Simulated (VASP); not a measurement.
Consider the following.

```xyz
2
Lattice="0.0000 3.2445 3.2445 3.2445 0.0000 3.2445 3.2445 3.2445 0.0000" Properties=species:S:1:pos:R:3 pbc="T T T"
Sn     0.0000     0.0000     0.0000
Sn     1.6222     1.6222     1.6222
```

These are optB88-vdW, VASP's PBE PAW potentials (set 64) (plane waves; VASP 6.6.1) values and carry that method's errors. Numerical set-up: 520 eV cut-off, 6×6×6 Γ-centred mesh, Gaussian smearing of 0.050 eV, potentials Sn_d.

Energy and stress use the plane-wave basis of the starting cell.

Q: The ions, cell shape and volume are relaxed. Which structure does the run end with?

A: 
```xyz
2
Lattice="0.0000 3.3161 3.3161 3.3161 0.0000 3.3161 3.3161 3.3161 0.0000" Properties=species:S:1:pos:R:3 pbc="T T T"
Sn     0.0000     0.0000     0.0000
Sn     1.6580     1.6580     1.6580
```
Space group Fd-3m (227), at a tolerance of 0.03 Å.

Q: How do energy and volume change from the first to the last step?

A: The energy (σ→0) changes by -19.3 meV/atom and the volume by +6.8 %, in 3 ionic steps.

The compound is Sn in the diamond structure, grey tin, stable below 13 °C. This run relaxes it. Symmetry was kept, so distortions that lower it aren't found.
